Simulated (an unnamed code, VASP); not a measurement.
**SiTe2: VASP beside the unnamed code**

Wanted: the spread between two codes on one cell, functional and k mesh. The cell is taken from a series of runs on this material, whose earlier steps may have relaxed, scaled, displaced or heated it; both programs get it as it stands.

Program: the unnamed code. Level of theory: plane waves, with VASP 6.6.1 beside it; PBE. Results are calculated unless marked as measured.

## (1) The starting structure

The cell holds 3 atoms: 1 Si and 2 Te. Its edges and angles: a = 3.685 Å, b = 3.685 Å, c = 31.000 Å, α = 90.0°, β = 90.0°, γ = 120.0°. Vacuum lies along c.

Structure file:

```cif
data_structure
_symmetry_space_group_name_H-M 'P 1'
_symmetry_Int_Tables_number 1
_cell_length_a 3.6854
_cell_length_b 3.6854
_cell_length_c 31.0000
_cell_angle_alpha 90.000
_cell_angle_beta 90.000
_cell_angle_gamma 120.000
_cell_volume 364.63
loop_
_atom_site_label
_atom_site_type_symbol
_atom_site_fract_x
_atom_site_fract_y
_atom_site_fract_z
_atom_site_occupancy
Si1 Si 0.33333 0.66667 0.32258 1
Te2 Te 0.66667 0.33333 0.38288 1
Te3 Te 0.66667 0.33333 0.26229 1
```

## (2) the unnamed code: zone-centre phonons, PBE

The unnamed code runs on its PAW soft_1 files.

Second derivatives magnify differences that forces hide, and they need a tight electronic threshold.

input.yaml reads:

```yaml
crystal:
  lattice:
    - [3.6853824772, 0.0, 0.0]
    - [-1.8426912386, 3.1916348479, 0.0]
    - [0.0, 0.0, 31.0]
  atoms:
    - { symbol: Si, position: [0.3333333333, 0.6666666667, 0.3225806452] }
    - { symbol: Te, position: [0.6666666667, 0.3333333333, 0.3828757702] }
    - { symbol: Te, position: [0.6666666667, 0.3333333333, 0.2622855202] }
  periodic: [true, true, false]
kpoints:
  mp_grid: { grid: [15, 15, 1] }
hamiltonian:
  xc: pbe
  pseudopotentials: { kind: paw, paw: { folder: soft_1 } }
scf:
  occupations: { method: methfessel_paxton, width: 0.2 }
output:
  eigenvalues: true
phonons:
  method: dfpt
```

Command:

```console
$ dft run input.yaml --threads 4 --pin off --max-ram 16384MiB --backend cpu --events-out ev --progress --plain --runs-dir out
```

Numbers of over 12 decimals in the logs are rounded to 6 here.

The log of the run:

```text
Warning: crystal.symmetry: narrowed to the stabiliser of the run's FFT grids — unitary ops 12 → 6. A phonons.method: dfpt run fills in the rows of the dynamical matrix that it does not solve by its symmetry operations, which is exact only for operations that map its FFT grids onto themselves: filled in by any other, the frequencies could depend on the order in which like atoms are typed, or, by more than the grids' own error, on where the crystal sits among the grids' points. Excluded: 6 operations. The run can therefore solve more perturbations, solve them on more k-points, or both, and cost more. [rest of the remark cut]
Engine: dft, aarch64-unknown-linux-gnu
Pseudopotentials: kind: paw
Pseudopotential: Si, paw, valence charge 4, recommended cutoff 420 eV (normal), soft_1/Si.paw
Pseudopotential: Te, paw, valence charge 16, recommended cutoff 420 eV (normal), soft_1/Te.paw
Functional definition: PBE
  parameter kappa = 0.804
  parameter beta = 0.066725
  exchange = pbe_x(kappa = kappa, mu = beta*pi^2/3)
  correlation = pbe_c(beta = beta)
Crystal: 3 atoms, lattice volume = 364.634 Å³
Basis set: ecut = 420 eV, 7123 PW (Γ), exchange–correlation on 50×50×432 points (8 copies of the dense FFT grid, shifted against one another)
Bands: 22, of which v1, the nominal top of the filled ones, is band 18 counted from 1 (17 counted from 0)
Symmetry: 12 space group operations
k-points: 64 of 225 (irreducible under 2 space group operations, time reversal used)
Non-local potential: Si, projectors of the file, l = 0: 2, l = 1: 2, l = 2: 1
Non-local potential: Te, projectors of the file, l = 0: 2, l = 1: 2, l = 2: 2, l = 3: 1
PAW form: soft (Blöchl's): semilocal exchange-correlation on the pseudo side does not see the compensation charge
PAW one-centre angular grid: Si, 110 points (default); XC on 64 Gauss nodes
PAW one-centre angular grid: Te, 590 points (default); XC on 64 Gauss nodes
Initial density: superposition of atomic densities (neutral atoms: chi_scale 0, normalization atom)
Initial wavefunctions: pseudopotential atomic-orbital guess
Functional: x = pbe(κ = 0.804, μ = 0.219515), c = pbe(β = 0.066725)
iter 1 solved again at ethr=1.21e-3 eV; its pass at ethr=3.10e-3 eV (dr2=4.35e-1 eV) is discarded
SCF iter   1: F=—  HF=-14595.058983 eV  |F-HF|=—  |Δ(HF+E_count)|=         —  Δρ=8.30e-3  dr2=4.49e-1  ethr=1.21e-3  ⟨swp⟩=1.6  Hψ=12979  notcnv=0
preconditioner: auto → LDOS  [metal: Δε(μ)=0.016 eV  Ē_g=7.774 eV  σ=0.200 eV  W_gap=0.07  n_scr=18 (ndim 8)  ℏωp=7.8 eV  f_vac=0.734  D(μ)=2.70/eV (n_scr^D=10)  β→1.0]
SCF iter   2: F=—  HF=-14594.986479 eV  |F-HF|=—  |Δ(HF+E_count)|=   7.25e-2  S|Δr|=    0.00e0  Δρ=2.18e-3  dr2=2.07e-2  ethr=1.21e-3  ⟨swp⟩=3.1  Hψ=2623  notcnv=0
SCF iter   3: F=—  HF=-14594.990892 eV  |F-HF|=—  |Δ(HF+E_count)|=   4.41e-3  S|Δr|=    0.00e0  Δρ=1.11e-3  dr2=1.02e-2  ethr=5.74e-5  ⟨swp⟩=3.1  Hψ=3353  notcnv=0  defer=2
SCF iter   4: F=—  HF=-14594.988879 eV  |F-HF|=—  |Δ(HF+E_count)|=   2.01e-3  S|Δr|=    0.00e0  Δρ=3.39e-4  dr2=1.33e-3  ethr=2.84e-5  ⟨swp⟩=3.1  Hψ=2771  notcnv=0  defer=5
SCF iter   5: F=—  HF=-14594.988691 eV  |F-HF|=—  |Δ(HF+E_count)|=   1.88e-4  S|Δr|=    0.00e0  Δρ=7.17e-5  dr2=7.57e-5  ethr=3.68e-6  ⟨swp⟩=3.2  Hψ=2914  notcnv=0  defer=5
SCF iter   6: F=—  HF=-14594.988681 eV  |F-HF|=—  |Δ(HF+E_count)|=   1.03e-5  S|Δr|=    0.00e0  Δρ=1.95e-5  dr2=4.18e-6  ethr=2.10e-7  ⟨swp⟩=3.8  Hψ=2990  notcnv=0  defer=5
SCF iter   7: F=—  HF=-14594.988680 eV  |F-HF|=—  |Δ(HF+E_count)|=   7.21e-7  S|Δr|=    0.00e0  Δρ=5.12e-6  dr2=1.30e-7  ethr=1.16e-8  ⟨swp⟩=3.2  Hψ=2978  notcnv=0  defer=5
SCF iter   8: F=—  HF=-14594.988725 eV  |F-HF|=—  |Δ(HF+E_count)|=   4.48e-5  S|Δr|=    0.00e0  Δρ=1.25e-6  dr2=5.96e-9  ethr=3.61e-10  ⟨swp⟩=3.6  Hψ=3336  notcnv=0  defer=5
SCF iter   9: F=—  HF=-14594.988725 eV  |F-HF|=—  |Δ(HF+E_count)|=   1.40e-8  S|Δr|=    0.00e0  Δρ=1.70e-7  dr2=2.22e-10  ethr=1.66e-11  ⟨swp⟩=3.2  Hψ=3009  notcnv=0  defer=5
SCF iter  10: F=-14594.988725 eV  HF=-14594.988725 eV  |F-HF|=1.00e-10  |Δ(HF+E_count)|=   2.16e-9  S|Δr|=    0.00e0  Δρ=3.08e-8  dr2=3.06e-12  ethr=1.00e-12  ⟨swp⟩=14.3  Hψ=13011  notcnv=0
SCF 1 converged in 10 iterations: F = -14594.988725 eV  dr2 = 3.06e-12
  greatest PAW one-centre occupation: 0.998 electrons in one spin orbital (limit 2), on the Te atom at site 2 (counted from 0), in its partial waves of l = 2
DFPT response loops at Γ: preconditioner auto → none (partly filled bands, converged f_vac=0.738); β = 0.50; Broyden in place of MSR1
SCF converged after 10 iterations
Stability not checked: this state was not tested for a lower state beside it, because cold or Methfessel-Paxton smearing, or corrected tetrahedra, fill the levels in a way that the test cannot read (fill_not_monotonic; see scf.lower_state_search)
Free energy (F): -14594.988725 eV
Harris-Foulkes:  -14594.988725 eV  (|F-HF|=1.00e-10)
Internal energy: -14594.988138 eV  (E = F + TS)
E sigma→0 (E₀):  -14594.988578 eV
Entropy (-TS):   -0.000586 eV (-0.195 meV/atom)
Fermi energy:    -5.100167 eV
Step filling:    the computed levels leave a gap of 0.0000 eV = 0.0 smearing widths at the electron count; against every level under it full and every level over it empty, smearing changes F+E_penalty+E_count by -2.114 meV and its σ→0 estimate by -1.967 meV
--- Per-component energies (eV) ---
  E_band       = -994.249453
  E_kinetic    = 381.320361
  E_local      = -59564.951861  (includes V_loc(G=0)·N_el)
  E_nonlocal   = 152.147142
  E_hartree    = 29537.917840
  E_xc         = -300.012623
  E_vxc        = -249.607690  (∫ρ·V_xc dr)
  E_paw        = -9851.028858  (= ΣΔE_a)
  E_vpaw       = -788.993193  (= ΣTr[D̂ρ^β])
  E_aug_tail   = 0.000219  (compensation charges beyond the density's cutoff)
  E_ewald      = 25049.619642
  E_smearing   = -0.000586  (= −TS)
  E_closure    = 0.000000  (closes the sum)
  Σ components = -14594.988725   (vs F -14594.988725, Δ=0.00e0)
--- Band table (eV; the first three rows and the last of 64) ---
  k-point 0: bands = [... 14 lower, -4.8929, -4.8929, -3.9305, -3.6752, -3.6752, -1.8169, -1.8169, -1.0477]
  k-point 1: bands = [... 14 lower, -5.5844, -5.0371, -4.1456, -3.7690, -3.5615, -1.9546, -1.6749, -0.8606]
  k-point 2: bands = [... 14 lower, -6.6908, -5.3800, -5.1274, -4.0138, -3.4230, -2.1691, -1.3697, -0.6051]
  k-point 63: bands = [... 14 lower, -8.7992, -8.4047, -6.7192, -5.7549, -4.8136, -2.7111, -0.9360, -0.8506]
--- Phonons (Γ-DFPT): 6 representative perturbations + reference, on 64 of 225 k-points (Σ response iterations 23) ---
  ASR residual: 3.775e-5 → 0.000e0 eV/Å²; symmetrization residual: 1.062e-5 eV/Å²
  The last average, over the group as it would stand without the narrowing to the FFT grids, took up to 1.734e-6 eV/Å² of the zone centre's force constants
  ASR residual per site (eV/Å²): 3.77e-5 8.88e-6 1.07e-5
  Γ frequencies (cm⁻¹): 0.00 0.00 0.00 22.87 22.87 107.31 126.91 149.67 149.67
  non-analytic LO–TO correction: not included (Born effective charges unavailable; polar crystals: no LO–TO splitting at Γ)
```

It took 88 s on 4 threads of Arm Neoverse V2, shared host; peak memory 1.9 GiB.

(Continued in part 2 of 2.)

[Lines on the potential files, build, host, timing and source positions are cut from VASP's logs without a mark.]

[Logs are printed without paths, hosts, clocks, repeated set-up lines and the standing remarks that a program may print on its own settings, such as how far it seeks lower states.]

[Hosts, paths, dates, database ids (printed as entryN), source tags and the programs' standing remarks are cut or masked in the printed files.]

[VASP runs that did not converge can be left out without a line of their own.]
